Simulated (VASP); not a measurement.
# HgPd (Fm-3m) in VASP: further runs

HgPd is run at these levels: PBE; tasks: single point.

All numbers are computed with VASP 6.6.1; they aren't measurements. Logs are shortened: lines on timing, memory, paths and dates and some standing lists are left out, and cuts for length are marked.

## (1) The cell of the first run

Symmetry: Fm-3m, No. 225, cubic system. Conventional cell: a = 5.231 Å, b = 5.231 Å, c = 5.231 Å, α = 90.00°, β = 90.00°, γ = 90.00°. Within 3.4 Å of Hg (site symmetry m-3m) lie 6 Pd at 2.62 Å. Within 3.4 Å of Pd (site symmetry m-3m) lie 6 Hg at 2.62 Å.

## (2) Single point, PBE

Contents of INCAR:

```
PREC = Accurate
ENCUT = 500
EDIFF = 1E-6
ISMEAR = -1
SIGMA = 0.1
LREAL = False
LASPH = True
NELM = 120
ALGO = Normal
ISIF = 2
LWAVE = False
LCHARG = False
GGA = PE
NBANDS = 18
GGA_COMPAT = False
```

Contents of KPOINTS:

```
Automatic mesh
0
Gamma
  8 8 8
```

Contents of POSCAR:

```
HgPd
1.0
    0.0000000000      2.6153541918      2.6153541918
    2.6153541918      0.0000000000      2.6153541918
    2.6153541918      2.6153541918      0.0000000000
Hg Pd
1 1
Direct
    0.0000000000      0.0000000000      0.0000000000
    0.5000000000      0.5000000000      0.5000000000
```

Potentials or basis: VASP PAW PBE potentials, release 64 (Hg, Pd).

Command:

```sh
$ cat potpaw_PBE.64/Hg/POTCAR potpaw_PBE.64/Pd/POTCAR > POTCAR
$ mpirun -np 1 vasp_std > vasp.out
```

OUTCAR:

```text
PREC = Accurate
   ENCUT = 500
   EDIFF = 1E-6
   ISMEAR = -1
   LREAL = False
   LASPH = True
   NELM = 120
   ISIF = 2
   GGA = PE

 ion  position               nearest neighbor table
   1  0.000  0.000  0.000-   2 2.62   2 2.62   2 2.62   2 2.62   2 2.62   2 2.62
   2  0.500  0.500  0.500-   1 2.62   1 2.62   1 2.62   1 2.62   1 2.62   1 2.62

  LATTYP: Found a face centered cubic cell.
 ALAT       =     5.2307083836

  Lattice vectors:

 A1 = (   0.0000000000,   2.6153541918,   2.6153541918)
 A2 = (   2.6153541918,   0.0000000000,   2.6153541918)
 A3 = (   2.6153541918,   2.6153541918,   0.0000000000)

Analysis of symmetry for initial positions (statically):
=====================================================================
 Subroutine PRICEL returns:
 Original cell was already a primitive cell.

 Routine SETGRP: Setting up the symmetry group for a
 face centered cubic supercell.

 Subroutine GETGRP returns: Found 48 space group operations
 (whereof 48 operations were pure point group operations)
 out of a pool of 48 trial point group operations.

The static configuration has the point symmetry O_h .

Analysis of symmetry for dynamics (positions and initial velocities):
=====================================================================
 Subroutine PRICEL returns:
 Original cell was already a primitive cell.

 Routine SETGRP: Setting up the symmetry group for a
 face centered cubic supercell.

 Subroutine GETGRP returns: Found 48 space group operations
 (whereof 48 operations were pure point group operations)
 out of a pool of 48 trial point group operations.

The dynamic configuration has the point symmetry O_h .

 Subroutine INISYM returns: Found 48 space group operations
 (whereof 48 operations are pure point group operations),
 and found     1 'primitive' translations

----------------------------------------------------------------------------------------

                                     Primitive cell

  volume of cell :      35.7785

  direct lattice vectors                    reciprocal lattice vectors
     0.000000000  2.615354192  2.615354192    -0.191178694  0.191178694  0.191178694
     2.615354192  0.000000000  2.615354192     0.191178694 -0.191178694  0.191178694
     2.615354192  2.615354192  0.000000000     0.191178694  0.191178694 -0.191178694

  length of vectors
[... 71 lines left out ...]
   NGXF,Y,Z  is equivalent  to a cutoff of  25.17, 25.17, 25.17 a.u.
 SYSTEM =  unknown system
   PREC   = accura    normal or accurate (medium, high low for compatibility)
   ISTART =      0    job   : 0-new  1-cont  2-samecut
   ICHARG =      2    charge: 1-file 2-atom 10-const
   ISPIN  =      1    spin polarized calculation?
   LNONCOLLINEAR =      F non collinear calculations
   LSORBIT =      F    spin-orbit coupling
   LASPH  =      T    aspherical Exc in radial PAW
   ENCUT  =  500.0 eV  36.75 Ry    6.06 a.u.   6.74  6.74  6.74*2*pi/ulx,y,z
   NELM   =    120;   NELMIN=  2; NELMDL= -5     # of ELM steps
   EDIFF  = 0.1E-05   stopping-criterion for ELM
   LREAL  =      F    real-space projection
   EDIFFG = 0.1E-04   stopping-criterion for IOM
   NSW    =      0    number of steps for IOM
   IBRION =     -1    ionic relax: 0-MD 1-quasi-New 2-CG
   NFREE  =      0    steps in history (QN), initial steepest desc. (CG)
   ISIF   =      2    stress and relaxation
   ISYM   =      2    0-nonsym 1-usesym 2-fastsym
   POTIM  = 0.5000    time-step for ionic-motion
   TEBEG  =    0.0;   TEEND  =   0.0 temperature during run
   PSTRESS=    0.0 pullay stress
   NELECT =      22.0000    total number of electrons
   NUPDOWN=      -1.0000    fix difference up-down
   EMIN   =  10.00;   EMAX   =-10.00  energy-range for DOS
   EFERMI =   0.00;   METHOD = LEGACY
   ISMEAR =    -1;   SIGMA  =   0.10  broadening in eV -4-tet -1-fermi 0-gaus
   EFERMI_NEDOS =   21; number of points for ismear=-14 and -15
   IALGO  =     38    algorithm
   IMIX   =      4    mixing-type and parameters
     AMIX     =   0.40;   BMIX     =  1.00
     AMIX_MAG =   1.60;   BMIX_MAG =  1.00
  volume/ion in A,a.u.               =      17.89       120.72
  Fermi-wavevector in a.u.,A,eV,Ry     =   1.392115  2.630717 26.367888  1.937985
  Thomas-Fermi vector in A             =   2.515889
   LORBIT       =      0    0 simple, 1 ext, 2 COOP (PROOUT), +10 PAW based schemes
   GGA     = PE    functional components
   LHFCALC =     F    Hartree Fock is set to
   AEXX    =    0.0000 exact exchange contribution
   IVDW    =     0    specifies the selected vdW correction
   LEPSILON=     F    determine dielectric tensor
   LRPA    =     F    only Hartree local field effects (RPA)
 non-spin polarized calculation
  energy-cutoff  :      500.00
  volume of cell :       35.78
 maximum number of plane-waves:       934
   NGX = 13   NGY = 13   NGZ = 13

 number of electron      21.9999995 magnetization

 Free energy of the ion-electron system (eV)
  ---------------------------------------------------
  ext. energy  EPLUGINS =         0.00000000
  ---------------------------------------------------
  free energy    TOTEN  =        -4.97944760 eV

  energy without entropy =       -4.95357239  energy(sigma->0) =       -4.96650999

 E-fermi :   6.0077     XC(G=0): -12.1092

 val. band max:        5.9340292739   @ k =   0.5000   0.1250   0.0000
 cond. band min:       6.0651738927   @ k =  -0.3750   0.2500   0.1250
 fundamental gap:      0.1311446188
 Fermi energy:         6.0077486355

 k-point     1 :       0.0000    0.0000    0.0000
  band No.  band energies     occupation
      1      -2.7764      2.00000
      2      -1.8896      2.00000
      3      -1.8896      2.00000
      4      -1.4001      2.00000
      5      -1.4001      2.00000
      6      -1.4001      2.00000
[... 481 lines left out ...]
      5      -0.4839      2.00000
      6       1.2665      2.00000
[... 10 lines left out ...]
     17      22.8421      0.00000
     18      23.3068      0.00000

 [... further k-points ...]
[... 5 lines left out ...]
  --------------------------------------------------------------------------------------
  -------------------------------------------------------------------------------------
  Total        4.7531368      4.7531368      4.7531368     -0.0000000      0.0000000     -0.0000000
  in kB      212.8478960    212.8478960    212.8478960     -0.0000000      0.0000000     -0.0000000
  external PRESSURE =     212.8478960 kB  Pullay stress =       0.0000000 kB

 VOLUME and BASIS-vectors are now :
 -----------------------------------------------------------------------------
  energy-cutoff  :      500.00
  volume of cell :       35.78
      direct lattice vectors                 reciprocal lattice vectors
     0.000000000  2.615354192  2.615354192    -0.191178694  0.191178694  0.191178694
     2.615354192  0.000000000  2.615354192     0.191178694 -0.191178694  0.191178694
     2.615354192  2.615354192  0.000000000     0.191178694  0.191178694 -0.191178694

 POSITION                                       TOTAL-FORCE (eV/Angst)
 -----------------------------------------------------------------------------------
      0.00000      0.00000      0.00000         0.000000     -0.000000     -0.000000
      2.61535      2.61535      2.61535        -0.000000      0.000000      0.000000
 -----------------------------------------------------------------------------------
    total drift:                                0.000000      0.000000      0.000000

  FREE ENERGIE OF THE ION-ELECTRON SYSTEM (eV)
  ---------------------------------------------------
  free  energy   TOTEN  =        -4.9794476001 eV

  energy  without entropy=       -4.9535723894  energy(sigma->0) =       -4.96650999
```

OSZICAR:

```text
N       E                     dE             d eps       ncg     rms          rms(c)
DAV:   1     0.149091790636E+03    0.14909E+03   -0.11476E+04  1060   0.117E+03
DAV:   2    -0.226584946264E+01   -0.15136E+03   -0.14355E+03  1070   0.290E+02
DAV:   3    -0.520404651573E+01   -0.29382E+01   -0.29306E+01  1176   0.466E+01
DAV:   4    -0.521799292485E+01   -0.13946E-01   -0.13945E-01  1168   0.285E+00
DAV:   5    -0.521819220113E+01   -0.19928E-03   -0.19927E-03  1172   0.389E-01    0.104E+01
DAV:   6    -0.501122552681E+01    0.20697E+00   -0.43870E-01  1210   0.108E+01    0.757E+00
DAV:   7    -0.498751125900E+01    0.23714E-01   -0.12321E-01  1104   0.326E+00    0.308E+00
DAV:   8    -0.497994023295E+01    0.75710E-02   -0.20026E-02  1146   0.180E+00    0.922E-01
DAV:   9    -0.497942941496E+01    0.51082E-03   -0.33601E-03  1112   0.836E-01    0.102E-01
DAV:  10    -0.497943643865E+01   -0.70237E-05   -0.53380E-05  1174   0.608E-02    0.328E-02
DAV:  11    -0.497944906249E+01   -0.12624E-04   -0.10337E-05  1124   0.356E-02    0.122E-02
DAV:  12    -0.497944785114E+01    0.12113E-05   -0.72057E-07   600   0.133E-02    0.219E-03
DAV:  13    -0.497944760006E+01    0.25108E-06   -0.62555E-08   570   0.221E-03
   1 F= -.49794476E+01 E0= -.49665100E+01  d E =-.258752E-01
```

It took 22 s on 1 thread of Intel Xeon 8481C, shared host; peak memory 0.17 GiB.

Results:

* Free energy: -4.9794 eV
* Pressure: 21.3 GPa
* Band gap on the k mesh: zero (bands 11 and 12 overlap by 1.67 eV)

Caveat: the cell stands under pressure; spin-orbit coupling is left out, which moves the levels of the heavy elements.

## (3) Single point, PBE

This run uses another cell than the first one, of 16.42 Å³/atom.

Contents of INCAR:

```
  ALGO = Normal
  EDIFF = 1E-6
  ENCUT = 500
  GGA = PE
  GGA_COMPAT = F
  ISIF = 2
  ISMEAR = -1
  LASPH = T
  LCHARG = F
  LREAL = F
  LWAVE = F
  NBANDS = 18
  NELM = 120
  PREC = Accurate
  SIGMA = 0.1
```

Contents of KPOINTS:

```
k-points
0
Gamma
  8 8 8
```

Contents of POSCAR:

```
HgPd
1.0
    0.0000000000      2.5419550559      2.5419550559
    2.5419550559      0.0000000000      2.5419550559
    2.5419550559      2.5419550559      0.0000000000
Hg Pd
1 1
Direct
    0.0000000000      0.0000000000      0.0000000000
    0.5000000000      0.5000000000      0.5000000000
```

Potentials or basis: VASP PAW PBE potentials, release 64 (Hg, Pd).

Command:

```sh
$ cat potpaw_PBE.64/Hg/POTCAR potpaw_PBE.64/Pd/POTCAR > POTCAR
$ mpirun -np 1 vasp_std > vasp.out
```

It took 24 s on 1 thread of Intel Xeon 8481C, shared host; peak memory 0.17 GiB.

Results (log left out):

```yaml
Free_energy: -4.4144 eV
Pressure: 42.0 GPa
Band_gap_on_the_k_mesh: zero (bands 11 and 12 overlap by 1.65 eV)
```

Levels at points of the mesh, in eV from the Fermi level:
```tsv
k point	band 9	band 10	band 11	band 12	band 13	band 14
(0.00, 0.00, 0.00)	-1.67	-0.38	-0.38	9.39	9.39	9.39
(0.50, 0.00, 0.00)	-3.46	-2.19	-2.19	-0.36	11.26	11.63
(0.50, 0.50, 0.00)	-1.73	-1.72	-0.42	2.75	3.60	3.60
```

Caveat: the cell stands under pressure; spin-orbit coupling is left out, which moves the levels of the heavy elements.

The gap in the log of VASP goes by the Fermi energy; the results here count the filled bands.